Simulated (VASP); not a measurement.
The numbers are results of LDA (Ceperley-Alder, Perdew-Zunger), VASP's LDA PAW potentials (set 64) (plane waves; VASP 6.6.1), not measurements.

The input files of a VASP run:

**INCAR**
```
ALGO = Normal
EDIFF = 1E-6
EDIFFG = -0.02
ENCUT = 500
IBRION = 2
ISIF = 3
ISMEAR = 0
LASPH = .TRUE.
LCHARG = .FALSE.
LMAXMIX = 4
LREAL = .FALSE.
LWAVE = .FALSE.
NELM = 100
NSW = 40
PREC = Accurate
PSTRESS = 50
SIGMA = 0.05
SYSTEM = MgSe
```

**POSCAR**
```
MgSe
1
    0.0000000000     2.6365022217     2.6365022217
    2.6365022217     0.0000000000     2.6365022217
    2.6365022217     2.6365022217     0.0000000000
Mg Se
1 1
Direct
  0.0000000000   0.0000000000   0.0000000000
  0.5000000000   0.5000000000   0.5000000000
```

**KPOINTS**
```
K-points
0
gamma
 9 9 9
0 0 0
```

POTCAR, in this order: Mg Se (LDA.64 set). Program: vasp_std.

Output of the run:

### OUTCAR
```
 ion  position               nearest neighbor table
   1  0.000  0.000  0.000-   2 2.64   2 2.64   2 2.64   2 2.64   2 2.64   2 2.64
   2  0.500  0.500  0.500-   1 2.64   1 2.64   1 2.64   1 2.64   1 2.64   1 2.64
  LATTYP: Found a face centered cubic cell.
 ALAT       =     5.2730044434
 Subroutine PRICEL returns:
 Original cell was already a primitive cell.
 Subroutine GETGRP returns: Found 48 space group operations
The static configuration has the point symmetry O_h .
The dynamic configuration has the point symmetry O_h .
 Subroutine INISYM returns: Found 48 space group operations
 Subroutine IBZKPT returns following result:
 Found     35 irreducible k-points:

 Following reciprocal coordinates:
            Coordinates               Weight
  0.000000  0.000000  0.000000      1.000000
  0.111111  0.000000  0.000000      8.000000
  0.222222  0.000000  0.000000      8.000000
  0.333333  0.000000  0.000000      8.000000
  0.444444  0.000000  0.000000      8.000000
  0.111111  0.111111  0.000000      6.000000
  0.222222  0.111111  0.000000     24.000000
  0.333333  0.111111  0.000000     24.000000
  0.444444  0.111111  0.000000     24.000000
 -0.444444  0.111111  0.000000     24.000000
 -0.333333  0.111111  0.000000     24.000000
 -0.222222  0.111111  0.000000     24.000000
 -0.111111  0.111111  0.000000     12.000000
  0.222222  0.222222  0.000000      6.000000
  0.333333  0.222222  0.000000     24.000000
  0.444444  0.222222  0.000000     24.000000
 -0.444444  0.222222  0.000000     24.000000
 -0.333333  0.222222  0.000000     24.000000
 -0.222222  0.222222  0.000000     12.000000
  0.333333  0.333333  0.000000      6.000000
  0.444444  0.333333  0.000000     24.000000
 -0.444444  0.333333  0.000000     24.000000
 -0.333333  0.333333  0.000000     12.000000
  0.444444  0.444444  0.000000      6.000000
 -0.444444  0.444444  0.000000     12.000000
  0.333333  0.222222  0.111111     24.000000
  0.444444  0.222222  0.111111     48.000000
 -0.444444  0.222222  0.111111     48.000000
  0.444444  0.333333  0.111111     24.000000
 -0.444444  0.333333  0.111111     48.000000
 -0.333333  0.333333  0.111111     48.000000
 -0.222222  0.333333  0.111111     24.000000
 -0.444444  0.444444  0.111111     24.000000
 -0.333333  0.444444  0.111111     24.000000
 -0.333333  0.444444  0.222222     24.000000
   k-points           NKPTS =     35   k-points in BZ     NKDIM =     35   number of bands    NBANDS=      8
   number of dos      NEDOS =    301   number of ions     NIONS =      2
   total plane-waves  NPLWV =  21952
   dimension x,y,z NGX =    28 NGY =   28 NGZ =   28
   dimension x,y,z NGXF=    56 NGYF=   56 NGZF=   56
   ions per type =               1   1
   PREC   = accura    normal or accurate (medium, high low for compatibility)
   ISTART =      0    job   : 0-new  1-cont  2-samecut
   ICHARG =      2    charge: 1-file 2-atom 10-const
   ISPIN  =      1    spin polarized calculation?
   LNONCOLLINEAR =      F non collinear calculations
   LSORBIT =      F    spin-orbit coupling
   INIWAV =      1    electr: 0-lowe 1-rand  2-diag
   ENCUT  =  500.0 eV  36.75 Ry    6.06 a.u.   6.80  6.80  6.80*2*pi/ulx,y,z
   NELM   =    100;   NELMIN=  2; NELMDL= -5     # of ELM steps
   EDIFF  = 0.1E-05   stopping-criterion for ELM
   LREAL  =      F    real-space projection
   NLSPLINE    = F    spline interpolate recip. space projectors
   LMAXMIX     =    4 max onsite mixed and CHGCAR
   VOSKOWN=      0    Vosko Wilk Nusair interpolation
   EDIFFG = -.2E-01   stopping-criterion for IOM
   NSW    =     40    number of steps for IOM
   NBLOCK =      1;   KBLOCK =     40    inner block; outer block
   IBRION =      2    ionic relax: 0-MD 1-quasi-New 2-CG
...
```

OSZICAR:
```
       N       E                     dE             d eps       ncg     rms          rms(c)
DAV:   1     0.216400533076E+02    0.21640E+02   -0.35291E+03   592   0.776E+02
DAV:   2    -0.797033222046E+01   -0.29610E+02   -0.28142E+02   704   0.992E+01
DAV:   3    -0.887759938844E+01   -0.90727E+00   -0.90727E+00   680   0.240E+01
DAV:   4    -0.888068163679E+01   -0.30822E-02   -0.30822E-02   880   0.156E+00
DAV:   5    -0.888068408894E+01   -0.24521E-05   -0.24521E-05   712   0.294E-02    0.329E+00
DAV:   6    -0.861893026483E+01    0.26175E+00   -0.52788E-01   608   0.346E+00    0.211E+00
DAV:   7    -0.856981253112E+01    0.49118E-01   -0.21144E-01   704   0.225E+00    0.990E-01
DAV:   8    -0.856687019354E+01    0.29423E-02   -0.67489E-03   624   0.550E-01    0.212E-01
DAV:   9    -0.856682314067E+01    0.47053E-04   -0.13970E-04   760   0.805E-02    0.117E-01
DAV:  10    -0.856681616200E+01    0.69787E-05   -0.60149E-05   696   0.399E-02    0.244E-02
DAV:  11    -0.856681583230E+01    0.32971E-06   -0.12332E-06   544   0.774E-03
   1 F= -.74229533E+01 E0= -.74229533E+01  d E =-.742295E+01
```

File OUTCAR:
```
------------------------ aborting loop because EDIFF is reached ----------------------------------------
  FORCE on cell =-STRESS in cart. coord.  units (eV):
  Direction    XX          YY          ZZ          XY          YZ          ZX
  --------------------------------------------------------------------------------------
  Total        1.1403856      1.1403856      1.1403856      0.0000000     -0.0000000      0.0000000
  in kB       49.8480161     49.8480161     49.8480161      0.0000000     -0.0000000      0.0000000
  external PRESSURE =      -0.1519839 kB  Pullay stress =      50.0000000 kB
  volume of cell :       36.65
      direct lattice vectors                 reciprocal lattice vectors
     0.000000000  2.636502222  2.636502222    -0.189645203  0.189645203  0.189645203
     2.636502222  0.000000000  2.636502222     0.189645203 -0.189645203  0.189645203
     2.636502222  2.636502222  0.000000000     0.189645203  0.189645203 -0.189645203
 POSITION                                       TOTAL-FORCE (eV/Angst)
 -----------------------------------------------------------------------------------
      0.00000      0.00000      0.00000        -0.000000      0.000000      0.000000
      2.63650      2.63650      2.63650         0.000000     -0.000000     -0.000000
 -----------------------------------------------------------------------------------
    total drift:                                0.000000      0.000000      0.000000
  FREE ENERGIE OF THE ION-ELECTRON SYSTEM (eV)
  ---------------------------------------------------
  free  energy   TOTEN  =        -8.5668158323 eV

  energy  without entropy=       -8.5668158323  energy(sigma->0) =       -8.56681583
  enthalpy is  TOTEN    =        -7.4229532795 eV   P V=        1.1438625528

 reached required accuracy - stopping structural energy minimisation
```
(Selected blocks of OUTCAR.)

The compound is MgSe in the rock salt structure. It was relaxed first under an external pressure of 5 GPa.
